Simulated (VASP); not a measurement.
Calculation: LDA (Ceperley-Alder, Perdew-Zunger), VASP's LDA PAW potentials (set 64) (plane waves; VASP).

A VASP calculation is set up with these files.

### INCAR
```
! general
SYSTEM  = Ta
PREC    = Accurate
ENCUT   = 400
LREAL   = F
LASPH   = T   ! aspherical one-centre terms

! electronic loop
EDIFF   = 1E-8   ! SCF stop (eV)
NELM    = 100
ALGO    = Normal   ! blocked Davidson
LMAXMIX = 6   ! l cut-off of mixed one-centre charges

! smearing
ISMEAR  = 1   ! Methfessel-Paxton
SIGMA   = 0.1

! ions
IBRION  = 1   ! quasi-Newton
NSW     = 30
ISIF    = 2   ! forces and stress, cell fixed
EDIFFG  = -0.001   ! ionic stop

! output
LWAVE   = F
LCHARG  = F
```

File POSCAR:
```
Ta
1
   -1.6618934148     1.6618934148     1.6618934148
    1.6618934148    -1.6618934148     1.6618934148
    1.6618934148     1.6618934148    -1.6618934148
Ta
1
Direct
  0.0000000000   0.0000000000   0.0000000000
```

File KPOINTS:
```
K-points
0
Gamma
 14 14 14
```

POTCAR, in this order: Ta_pv (LDA.64 set). Program: vasp_std.

Output of the run:

**OSZICAR**
```
       N       E                     dE             d eps       ncg     rms          rms(c)
DAV:   1     0.366253731034E+02    0.36625E+02   -0.57643E+03  1888   0.957E+02
DAV:   2    -0.127432852939E+02   -0.49369E+02   -0.48537E+02  2386   0.217E+02
DAV:   3    -0.133007336017E+02   -0.55745E+00   -0.55352E+00  2141   0.243E+01
DAV:   4    -0.133033597547E+02   -0.26262E-02   -0.26227E-02  2186   0.150E+00
DAV:   5    -0.133033759797E+02   -0.16225E-04   -0.16224E-04  2100   0.983E-02    0.131E+01
DAV:   6    -0.129115018576E+02    0.39187E+00   -0.44531E-01  1942   0.767E+00    0.613E+00
DAV:   7    -0.127948803343E+02    0.11662E+00   -0.32021E-01  1974   0.613E+00    0.340E-01
DAV:   8    -0.127924676762E+02    0.24127E-02   -0.23699E-03  2085   0.632E-01    0.595E-02
DAV:   9    -0.127924716806E+02   -0.40044E-05   -0.32476E-05  2093   0.706E-02    0.297E-02
DAV:  10    -0.127924717470E+02   -0.66413E-07   -0.17901E-06  2096   0.193E-02    0.650E-03
DAV:  11    -0.127924717883E+02   -0.41307E-07   -0.41202E-08  2268   0.190E-03    0.448E-04
DAV:  12    -0.127924717887E+02   -0.39540E-09   -0.61108E-10  1013   0.213E-04
   1 F= -.12792472E+02 E0= -.12792607E+02  d E =-.127925E+02
```

OUTCAR:
```
------------------------ aborting loop because EDIFF is reached ----------------------------------------
  FORCE on cell =-STRESS in cart. coord.  units (eV):
  Direction    XX          YY          ZZ          XY          YZ          ZX
  --------------------------------------------------------------------------------------
  Total       -1.3300418     -1.3300418     -1.3300418     -0.0000000     -0.0000000      0.0000000
  in kB     -116.0663599   -116.0663599   -116.0663599     -0.0000000     -0.0000000      0.0000000
  external PRESSURE =    -116.0663599 kB  Pullay stress =       0.0000000 kB
  volume of cell :       18.36
      direct lattice vectors                 reciprocal lattice vectors
    -1.661893415  1.661893415  1.661893415     0.000000000  0.300861653  0.300861653
     1.661893415 -1.661893415  1.661893415     0.300861653  0.000000000  0.300861653
     1.661893415  1.661893415 -1.661893415     0.300861653  0.300861653  0.000000000
 POSITION                                       TOTAL-FORCE (eV/Angst)
 -----------------------------------------------------------------------------------
      0.00000      0.00000      0.00000         0.000000      0.000000     -0.000000
 -----------------------------------------------------------------------------------
    total drift:                               -0.000000     -0.000000      0.000000
  FREE ENERGIE OF THE ION-ELECTRON SYSTEM (eV)
  ---------------------------------------------------
  free  energy   TOTEN  =       -12.7924717887 eV

  energy  without entropy=      -12.7928782047  energy(sigma->0) =      -12.79260726

 reached required accuracy - stopping structural energy minimisation
```
(Selected blocks of OUTCAR.)

File OUTCAR:
```
 val. band max:        5.1937894338   @ k =  -0.3571   0.3571   0.0714

 cond. band min:       5.2219431788   @ k =   0.0714   0.0714   0.0714


 Fermi energy:         5.2054324678

 k-point     1 :       0.0000    0.0000    0.0000
  band No.  band energies     occupation
      1     -27.7415      2.00000
      2     -27.7415      2.00000
      3     -27.7415      2.00000
      4      -2.5275      2.00000
      5       5.9063     -0.00000
      6       5.9063     -0.00000
      7       5.9063     -0.00000
      8       9.0965      0.00000
      9       9.0965      0.00000

 k-point     2 :       0.0714    0.0000    0.0000
  band No.  band energies     occupation
      1     -27.8019      2.00000
      2     -27.7602      2.00000
      3     -27.7418      2.00000
      4      -2.3040      2.00000
      5       5.7647     -0.00000
      6       5.8655     -0.00000
      7       6.1247     -0.00000
      8       8.8748      0.00000
      9       9.0982      0.00000

 k-point     3 :       0.1429    0.0000    0.0000
  band No.  band energies     occupation
      1     -27.9680      2.00000
      2     -27.8121      2.00000
      3     -27.7427      2.00000
      4      -1.6721      2.00000
      5       5.3937     -0.02293
      6       5.6736     -0.00000
      7       6.7686     -0.00000
      8       8.5112      0.00000
      9       9.1215      0.00000

 k-point     4 :       0.2143    0.0000    0.0000
  band No.  band energies     occupation
      1     -28.2008      2.00000
      2     -27.8864      2.00000
      3     -27.7439      2.00000
      4      -0.7594      2.00000
      5       4.9120      2.00027
      6       5.3072     -0.05381
      7       7.8033      0.00000
      8       8.4383      0.00000
      9       9.2054      0.00000

 k-point     5 :       0.2857    0.0000    0.0000
  band No.  band energies     occupation
      1     -28.4499      2.00000
      2     -27.9675      2.00000
      3     -27.7453      2.00000
...
```

Unless said otherwise, spin-orbit coupling is left out, though it shifts the bands of the heavy elements here.

The compound is Ta in the bcc structure. This cell is one point of a volume scan, at 1.06 of the reference volume. The start is the result of an earlier pass.
